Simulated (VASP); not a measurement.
# YSi2Os2 (P1) in VASP: a series of runs

YSi2Os2 is run at these levels: PBE; tasks: single point.

Program: VASP 6.6.1. These are calculated values, not measurements. Logs are shortened: lines on timing, memory, paths and dates and some standing lists are left out, and cuts for length are marked.

## (1) The cell of the first run

The typed cell holds 5 atoms: a = 4.224 Å, b = 4.223 Å, c = 5.780 Å, α = 68.74°, β = 68.68°, γ = 89.74°.

## (2) Single point, PBE

Contents of INCAR:

```
  ALGO = Normal
  EDIFF = 1E-6
  ENCUT = 520
  GGA = PE
  GGA_COMPAT = False
  ISIF = 2
  ISMEAR = -1
  LASPH = True
  LCHARG = False
  LREAL = False
  LWAVE = False
  NBANDS = 26
  NELM = 120
  PREC = Accurate
  SIGMA = 0.05
```

Contents of KPOINTS:

```
k-points
0
Gamma
  4 4 3
```

Contents of POSCAR:

```
YSi2Os2
1.0
    0.0096940000      4.2243350000      0.0087570000
    4.2228560000      0.0096940000      0.0108490000
    2.1035630000      2.1067540000     -4.9542100000
Y Os Si
1 2 2
Direct
    0.9960158250      0.9845261923      0.9994387067
    0.7430739308      0.2499539376      0.5244678463
    0.2722532977      0.7265581394      0.5083776326
    0.3821127086      0.3506931346      0.2538703105
    0.6311413509      0.6278569144      0.7767717809
```

Potentials or basis: VASP PAW PBE potentials, release 64 (Y_sv, Os, Si).

The run is started by

```bash
$ cat potpaw_PBE.64/Y_sv/POTCAR potpaw_PBE.64/Os/POTCAR potpaw_PBE.64/Si/POTCAR > POTCAR
$ mpirun -np 1 vasp_std > vasp.out
```

OUTCAR:

```text
EDIFF = 1E-6
   ENCUT = 520
   GGA = PE
   ISIF = 2
   ISMEAR = -1
   LASPH = True
   LREAL = False
   NELM = 120
   PREC = Accurate

 ion  position               nearest neighbor table
   1  0.996  0.985  0.999-   5 3.03   2 3.13   5 3.16   4 3.18   2 3.20   5 3.21   3 3.22   3 3.23
                             3 3.23   4 3.24   4 3.26   2 3.29   4 3.29   5 3.36   3 3.37   2 3.42
   2  0.743  0.250  0.524-   5 2.45   5 2.46   4 2.49   4 2.52   3 2.82   3 2.97   3 3.03   1 3.13
                             3 3.14   1 3.20   1 3.29   1 3.42
   3  0.272  0.727  0.508-   4 2.46   4 2.47   5 2.47   5 2.53   2 2.82   2 2.97   2 3.03   2 3.14
                             1 3.22   1 3.23   1 3.23   1 3.37
   4  0.382  0.351  0.254-   5 2.38   3 2.46   3 2.47   2 2.49   2 2.52   1 3.18   1 3.24   1 3.26
                             1 3.29   1 3.70
   5  0.631  0.628  0.777-   4 2.38   2 2.45   2 2.46   3 2.47   3 2.53   1 3.03   1 3.16   1 3.21
                             1 3.36

  LATTYP: Found a triclinic cell.
 ALAT       =     4.2243551994
 B/A-ratio  =     1.4107140213
 C/A-ratio  =     1.3682394944
 COS(alpha) =     0.0007816681
 COS(beta)  =     0.3635513443
 COS(gamma) =     0.7056043325

  Lattice vectors:

 A1 = (  -0.0096940000,  -4.2243350000,  -0.0087570000)
 A2 = (   4.2131620000,  -4.2146410000,   0.0020920000)
 A3 = (  -2.1035630000,  -2.1067540000,   4.9542100000)

Analysis of symmetry for initial positions (statically):
=====================================================================
 Subroutine PRICEL returns:
 Original cell was already a primitive cell.

 Routine SETGRP: Setting up the symmetry group for a
 triclinic supercell.

 Subroutine GETGRP returns: Found  1 space group operations
 (whereof  1 operations were pure point group operations)
 out of a pool of  2 trial point group operations.

The static configuration has the point symmetry C_1 .

Analysis of symmetry for dynamics (positions and initial velocities):
=====================================================================
 Subroutine PRICEL returns:
 Original cell was already a primitive cell.

 Routine SETGRP: Setting up the symmetry group for a
 triclinic supercell.

 Subroutine GETGRP returns: Found  1 space group operations
 (whereof  1 operations were pure point group operations)
 out of a pool of  2 trial point group operations.

The dynamic configuration has the point symmetry C_1 .

[... 102 lines left out ...]
   ENCUT  =  520.0 eV  38.22 Ry    6.18 a.u.   7.85  7.85 10.75*2*pi/ulx,y,z
   NELM   =    120;   NELMIN=  2; NELMDL= -5     # of ELM steps
   EDIFF  = 0.1E-05   stopping-criterion for ELM
   LREAL  =      F    real-space projection
   EDIFFG = 0.1E-04   stopping-criterion for IOM
   NSW    =      0    number of steps for IOM
   IBRION =     -1    ionic relax: 0-MD 1-quasi-New 2-CG
   NFREE  =      0    steps in history (QN), initial steepest desc. (CG)
   ISIF   =      2    stress and relaxation
   ISYM   =      2    0-nonsym 1-usesym 2-fastsym
   POTIM  = 0.5000    time-step for ionic-motion
   TEBEG  =    0.0;   TEEND  =   0.0 temperature during run
   PSTRESS=    0.0 pullay stress
   NELECT =      35.0000    total number of electrons
   NUPDOWN=      -1.0000    fix difference up-down
   EMIN   =  10.00;   EMAX   =-10.00  energy-range for DOS
   EFERMI =   0.00;   METHOD = LEGACY
   ISMEAR =    -1;   SIGMA  =   0.05  broadening in eV -4-tet -1-fermi 0-gaus
   EFERMI_NEDOS =   21; number of points for ismear=-14 and -15
   IALGO  =     38    algorithm
   IMIX   =      4    mixing-type and parameters
     AMIX     =   0.40;   BMIX     =  1.00
     AMIX_MAG =   1.60;   BMIX_MAG =  1.00
  volume/ion in A,a.u.               =      17.71       119.51
  Fermi-wavevector in a.u.,A,eV,Ry     =   1.201436  2.270385 19.639311  1.443449
  Thomas-Fermi vector in A             =   2.337245
   LORBIT       =      0    0 simple, 1 ext, 2 COOP (PROOUT), +10 PAW based schemes
   GGA     = PE    functional components
   LHFCALC =     F    Hartree Fock is set to
   AEXX    =    0.0000 exact exchange contribution
   IVDW    =     0    specifies the selected vdW correction
   LEPSILON=     F    determine dielectric tensor
   LRPA    =     F    only Hartree local field effects (RPA)
 non-spin polarized calculation
  energy-cutoff  :      520.00
  volume of cell :       88.55
 maximum number of plane-waves:      2398
   NGX = 15   NGY = 15   NGZ = 21

 number of electron      35.0000001 magnetization

 Free energy of the ion-electron system (eV)
  ---------------------------------------------------
  ext. energy  EPLUGINS =         0.00000000
  ---------------------------------------------------
  free energy    TOTEN  =       -42.99591683 eV

  energy without entropy =      -42.96923975  energy(sigma->0) =      -42.98257829

 E-fermi :   6.6793     XC(G=0): -11.5233

 val. band max:        6.6489467635   @ k =  -0.2500   0.5000   0.3333
 cond. band min:       6.7029652492   @ k =   0.2500   0.2500   0.3333
 fundamental gap:      0.0540184857
 Fermi energy:         6.6792617879

 k-point     1 :       0.0000    0.0000    0.0000
  band No.  band energies     occupation
      1     -35.7342      2.00000
      2     -15.7594      2.00000
      3     -15.7434      2.00000
      4     -15.6462      2.00000
      5      -4.0936      2.00000
      6      -0.5683      2.00000
[... 685 lines left out ...]
     25      11.3972      0.00000
     26      12.0439      0.00000

 [... further k-points ...]

------------------------ aborting loop because EDIFF is reached ----------------------------------------

  FORCE on cell =-STRESS in cart. coord.  units (eV):
  Direction    XX          YY          ZZ          XY          YZ          ZX
  --------------------------------------------------------------------------------------
  -------------------------------------------------------------------------------------
  Total       -5.2977940     -6.0531931     -4.6365570     -0.1558314     -0.5971229     -0.1757760
  in kB      -95.8550741   -109.5228091    -83.8910539     -2.8195191    -10.8039796     -3.1803839
  external PRESSURE =     -96.4229790 kB  Pullay stress =       0.0000000 kB

 VOLUME and BASIS-vectors are now :
 -----------------------------------------------------------------------------
  energy-cutoff  :      520.00
  volume of cell :       88.55
      direct lattice vectors                 reciprocal lattice vectors
     0.009694000  4.224335000  0.008757000    -0.000800474  0.236517694  0.100238131
     4.222856000  0.009694000  0.010849000     0.236551060 -0.000750386  0.100120741
     2.103563000  2.106754000 -4.954210000     0.000516598  0.000416422 -0.201452099

 POSITION                                       TOTAL-FORCE (eV/Angst)
 -----------------------------------------------------------------------------------
      6.26955      6.32262     -4.93203         0.300355      0.399426     -0.373110
      2.16597      4.24634     -2.58911        -0.424185      0.425521      0.499107
      4.14019      2.22816     -2.50834         0.417299     -0.613450     -0.184319
      2.01866      2.15241     -1.25058         0.233649     -0.162698     -1.852363
      4.29146      4.30871     -3.83595        -0.527119     -0.048799      1.910685
 -----------------------------------------------------------------------------------
    total drift:                               -0.000020     -0.000031      0.000051

  FREE ENERGIE OF THE ION-ELECTRON SYSTEM (eV)
  ---------------------------------------------------
  free  energy   TOTEN  =       -42.9959168262 eV

  energy  without entropy=      -42.9692397538  energy(sigma->0) =      -42.98257829
```

Wall time 1.9 min (1 thread of Intel Xeon (Emerald Rapids), shared host); peak memory 0.26 GiB.

Results:

| Quantity | Value |
| --- | --- |
| Free energy | -42.9959 eV |
| Pressure | -9.6 GPa |
| Largest force | 1.983 eV/Å |
| Band gap on the k mesh | zero (an odd number of electrons rules out a gap without spin polarisation) |

Forces on the atoms (eV/Å):
```
Y    0.300  0.399 -0.373
Os  -0.424  0.426  0.499
Os   0.417 -0.613 -0.184
Si   0.234 -0.163 -1.852
Si  -0.527 -0.049  1.911
```

Levels at points of the mesh, in eV from the Fermi level:
```tsv
k point	band 14	band 15	band 16	band 17	band 18	band 19	band 20	band 21	band 22	band 23
(0.00, 0.00, 0.00)	-1.08	-1.03	-0.23	-0.20	-0.06	0.72	2.13	2.47	2.83	3.11
(0.50, 0.00, 0.00)	-1.96	-1.58	-1.26	-0.91	-0.34	0.94	2.64	2.66	3.53	3.90
(0.00, 0.50, 0.00)	-1.79	-1.64	-1.19	-1.06	-0.22	0.76	2.64	2.76	3.71	3.91
(0.50, 0.50, 0.00)	-2.01	-1.96	-0.89	-0.68	-0.18	-0.07	2.31	2.42	3.54	4.12
```

Caveat: the k points lie up to 0.42 Å⁻¹ apart, too coarse for converged energies and pressures of a metal; spin-orbit coupling is left out, which moves the levels of the heavy elements; forces of over 1 eV/Å act on the atoms, so gaps and moduli don't describe the material at rest.

## (3) Single point, PBE

Contents of INCAR:

```
SYSTEM = YSi2Os2
ALGO = Normal ; EDIFF = 1E-6
ENCUT = 520 ; GGA = PE
GGA_COMPAT = .False. ; ISIF = 2
ISMEAR = -1 ; LASPH = .True.
LCHARG = .True. ; LELF = .True.
LREAL = .False. ; LVHAR = .True.
LWAVE = .False. ; NBANDS = 26
NELM = 120 ; PREC = Accurate
SIGMA = 0.05
```

Contents of KPOINTS:

```
k-points
0
Gamma
  4 4 3
  0 0 0
```

Contents of POSCAR:

```
YSi2Os2
1.0
    0.0096940000      4.2243350000      0.0087570000
    4.2228560000      0.0096940000      0.0108490000
    2.1035630000      2.1067540000     -4.9542100000
Y Os Si
1 2 2
Direct
    1.0028748451      0.9837605323      1.0069106867
    0.7467386668      0.2512308294      0.5173244158
    0.2656505205      0.7359294311      0.5068437551
    0.3766704100      0.2982766853      0.2815551837
    0.6347724422      0.6105747580      0.7842081437
```

Potentials or basis: VASP PAW PBE potentials, release 64 (Y_sv, Os, Si).

The run is started by

```bash
$ cat potpaw_PBE.64/Y_sv/POTCAR potpaw_PBE.64/Os/POTCAR potpaw_PBE.64/Si/POTCAR > POTCAR
$ mpirun -np 1 vasp_std > vasp.out
```

OUTCAR:

```text
SYSTEM = YSi2Os2
   EDIFF = 1E-6
   ENCUT = 520
   GGA = PE
   ISIF = 2
   ISMEAR = -1
   LASPH = .True.
   LREAL = .False.
   NELM = 120
   PREC = Accurate

 ion  position               nearest neighbor table
   1  0.003  0.984  0.007-   5 3.08   4 3.12   5 3.17   4 3.19   5 3.19   2 3.22   2 3.23   3 3.23
                             3 3.25   2 3.25   3 3.27   3 3.29   5 3.30   2 3.35   4 3.40   4 3.44
   2  0.747  0.251  0.517-   4 2.39   5 2.46   4 2.48   5 2.53   3 2.88   3 2.98   3 3.02   3 3.08
                             1 3.22   1 3.23   1 3.25   1 3.35
   3  0.266  0.736  0.507-   4 2.21   5 2.50   5 2.54   4 2.57   2 2.88   2 2.98   2 3.02   2 3.08
                             1 3.23   1 3.25   1 3.27   1 3.29
   4  0.377  0.298  0.282-   3 2.21   2 2.39   2 2.48   5 2.49   3 2.57   1 3.12   1 3.19   1 3.40
                             1 3.44   1 3.61
   5  0.635  0.611  0.784-   2 2.46   4 2.49   3 2.50   2 2.53   3 2.54   1 3.08   1 3.17   1 3.19
                             1 3.30

  LATTYP: Found a triclinic cell.
 ALAT       =     4.2243551994
 B/A-ratio  =     1.4107140213
 C/A-ratio  =     1.3682394944
 COS(alpha) =     0.0007816681
 COS(beta)  =     0.3635513443
 COS(gamma) =     0.7056043325

  Lattice vectors:

 A1 = (  -0.0096940000,  -4.2243350000,  -0.0087570000)
 A2 = (   4.2131620000,  -4.2146410000,   0.0020920000)
 A3 = (  -2.1035630000,  -2.1067540000,   4.9542100000)

Analysis of symmetry for initial positions (statically):
=====================================================================
 Subroutine PRICEL returns:
 Original cell was already a primitive cell.

 Routine SETGRP: Setting up the symmetry group for a
 triclinic supercell.

 Subroutine GETGRP returns: Found  1 space group operations
 (whereof  1 operations were pure point group operations)
 out of a pool of  2 trial point group operations.

The static configuration has the point symmetry C_1 .

Analysis of symmetry for dynamics (positions and initial velocities):
=====================================================================
 Subroutine PRICEL returns:
 Original cell was already a primitive cell.

 Routine SETGRP: Setting up the symmetry group for a
 triclinic supercell.

[... 134 lines left out ...]
   LORBIT       =      0    0 simple, 1 ext, 2 COOP (PROOUT), +10 PAW based schemes
   GGA     = PE    functional components
   LHFCALC =     F    Hartree Fock is set to
   AEXX    =    0.0000 exact exchange contribution
   IVDW    =     0    specifies the selected vdW correction
   LEPSILON=     F    determine dielectric tensor
   LRPA    =     F    only Hartree local field effects (RPA)
 non-spin polarized calculation
  energy-cutoff  :      520.00
  volume of cell :       88.55
 maximum number of plane-waves:      2398
   NGX = 15   NGY = 15   NGZ = 21

 number of electron      34.9999999 magnetization

 Free energy of the ion-electron system (eV)
  ---------------------------------------------------
  ext. energy  EPLUGINS =         0.00000000
  ---------------------------------------------------
  free energy    TOTEN  =       -42.78398683 eV

  energy without entropy =      -42.76265133  energy(sigma->0) =      -42.77331908

 E-fermi :   6.6950     XC(G=0): -11.5118

 val. band max:        6.6539124174   @ k =   0.5000   0.2500   0.3333
 cond. band min:       6.7391245187   @ k =   0.2500   0.2500   0.3333
 fundamental gap:      0.0852121013
 Fermi energy:         6.6949583254

 k-point     1 :       0.0000    0.0000    0.0000
  band No.  band energies     occupation
      1     -35.7603      2.00000
      2     -15.7734      2.00000
      3     -15.7645      2.00000
      4     -15.6771      2.00000
      5      -4.0753      2.00000
      6      -0.7213      2.00000
[... 685 lines left out ...]
     25      11.3661      0.00000
     26      12.0228      0.00000

 [... further k-points ...]

------------------------ aborting loop because EDIFF is reached ----------------------------------------

  FORCE on cell =-STRESS in cart. coord.  units (eV):
  Direction    XX          YY          ZZ          XY          YZ          ZX
  --------------------------------------------------------------------------------------
  -------------------------------------------------------------------------------------
  Total       -2.4481315     -4.9897075     -4.3477651     -0.0475508     -0.5678814      2.0150140
  in kB      -44.2950088    -90.2807447    -78.6658274     -0.8603548    -10.2749012     36.4584420
  external PRESSURE =     -71.0805270 kB  Pullay stress =       0.0000000 kB

 VOLUME and BASIS-vectors are now :
 -----------------------------------------------------------------------------
  energy-cutoff  :      520.00
  volume of cell :       88.55
      direct lattice vectors                 reciprocal lattice vectors
     0.009694000  4.224335000  0.008757000    -0.000800474  0.236517694  0.100238131
     4.222856000  0.009694000  0.010849000     0.236551060 -0.000750386  0.100120741
     2.103563000  2.106754000 -4.954210000     0.000516598  0.000416422 -0.201452099

 POSITION                                       TOTAL-FORCE (eV/Angst)
 -----------------------------------------------------------------------------------
      4.16884      0.03624     -0.02354        -0.055265      0.284297     -0.205795
      2.15638      4.24678     -2.55367        -0.782108      0.789336     -0.526323
      4.17648      2.19713     -2.50070        -2.332669     -0.082483     -1.744062
      1.85550      2.18724     -1.38835         3.184420     -0.580367      0.585518
      4.23415      4.33954     -3.87295        -0.014378     -0.410783      1.890663
 -----------------------------------------------------------------------------------
    total drift:                               -0.000143     -0.000056     -0.000100

  FREE ENERGIE OF THE ION-ELECTRON SYSTEM (eV)
  ---------------------------------------------------
  free  energy   TOTEN  =       -42.7839868267 eV

  energy  without entropy=      -42.7626513345  energy(sigma->0) =      -42.77331908
```

OSZICAR:

```text
N       E                     dE             d eps       ncg     rms          rms(c)
DAV:   1     0.169364136788E+03    0.16936E+03   -0.15670E+04  1352   0.123E+03
DAV:   2    -0.281923274200E+02   -0.19756E+03   -0.18433E+03  1386   0.340E+02
DAV:   3    -0.444819244824E+02   -0.16290E+02   -0.15542E+02  2070   0.710E+01
DAV:   4    -0.451466186970E+02   -0.66469E+00   -0.66057E+00  1958   0.144E+01
DAV:   5    -0.451596282441E+02   -0.13010E-01   -0.12995E-01  1986   0.181E+00    0.321E+01
DAV:   6    -0.432271365552E+02    0.19325E+01   -0.52276E+00  2018   0.123E+01    0.180E+01
DAV:   7    -0.429797124866E+02    0.24742E+00   -0.23531E+00  2030   0.876E+00    0.128E+01
DAV:   8    -0.428240940131E+02    0.15562E+00   -0.10783E+00  2060   0.707E+00    0.413E+00
DAV:   9    -0.428408407059E+02   -0.16747E-01   -0.49897E-01  2038   0.583E+00    0.197E+00
DAV:  10    -0.427832124523E+02    0.57628E-01   -0.16410E-01  2104   0.341E+00    0.323E-01
DAV:  11    -0.427841863273E+02   -0.97388E-03   -0.15335E-02  1544   0.642E-01    0.241E-01
DAV:  12    -0.427840169662E+02    0.16936E-03   -0.51680E-04  2006   0.161E-01    0.173E-01
DAV:  13    -0.427839879185E+02    0.29048E-04   -0.19094E-04  1856   0.798E-02    0.409E-02
DAV:  14    -0.427839875421E+02    0.37635E-06   -0.17081E-05  2020   0.237E-02    0.137E-02
DAV:  15    -0.427839868267E+02    0.71540E-06   -0.17179E-06  1000   0.977E-03
   1 F= -.42783987E+02 E0= -.42773319E+02  d E =-.213355E-01
```

stdout:

```text
POSCAR found type information on POSCAR Y OsSi
 POSCAR found :  3 types and       5 ions
 scaLAPACK will be used
 LDA part: xc-table for (Slater+PW92), standard interpolation
 POSCAR, INCAR and KPOINTS ok, starting setup
 FFT: planning ... GRIDC
 FFT: planning ... GRID_SOFT
 FFT: planning ... GRID
 WAVECAR not read
 entering main loop
```

It took 88 s on 1 thread of Intel Xeon (Emerald Rapids), shared host; peak memory 0.27 GiB.

Results:

```yaml
Free_energy: -42.7840 eV
Pressure: -7.1 GPa
Largest_force: 3.289 eV/Å
Band_gap_on_the_k_mesh: zero (an odd number of electrons rules out a gap without spin polarisation)
```

Forces on the atoms (eV/Å):
```
Y   -0.055  0.284 -0.206
Os  -0.782  0.789 -0.526
Os  -2.333 -0.082 -1.744
Si   3.184 -0.580  0.586
Si  -0.014 -0.411  1.891
```

Stress tensor (GPa, compression positive):
```
-4.43 -0.09  3.65
-0.09 -9.03 -1.03
 3.65 -1.03 -7.87
```

Levels at points of the mesh, in eV from the Fermi level:
```csv
k point,band 14,band 15,band 16,band 17,band 18,band 19,band 20,band 21,band 22,band 23
"(0.00, 0.00, 0.00)",-0.94,-0.89,-0.30,-0.24,-0.08,0.58,2.16,2.73,3.04,3.14
"(0.50, 0.00, 0.00)",-2.01,-1.75,-1.33,-0.85,-0.30,0.94,2.60,2.81,3.42,3.80
"(0.00, 0.50, 0.00)",-1.92,-1.70,-1.26,-0.93,-0.25,0.81,2.66,2.80,3.64,3.80
"(0.50, 0.50, 0.00)",-2.08,-1.96,-0.89,-0.70,-0.21,-0.16,2.33,2.42,3.54,4.02
```

Caveat: the k points lie up to 0.42 Å⁻¹ apart, too coarse for converged energies and pressures of a metal; spin-orbit coupling is left out, which moves the levels of the heavy elements; forces of over 1 eV/Å act on the atoms, so gaps and moduli don't describe the material at rest.

The gap in the log of VASP goes by the Fermi energy; the results here count the filled bands.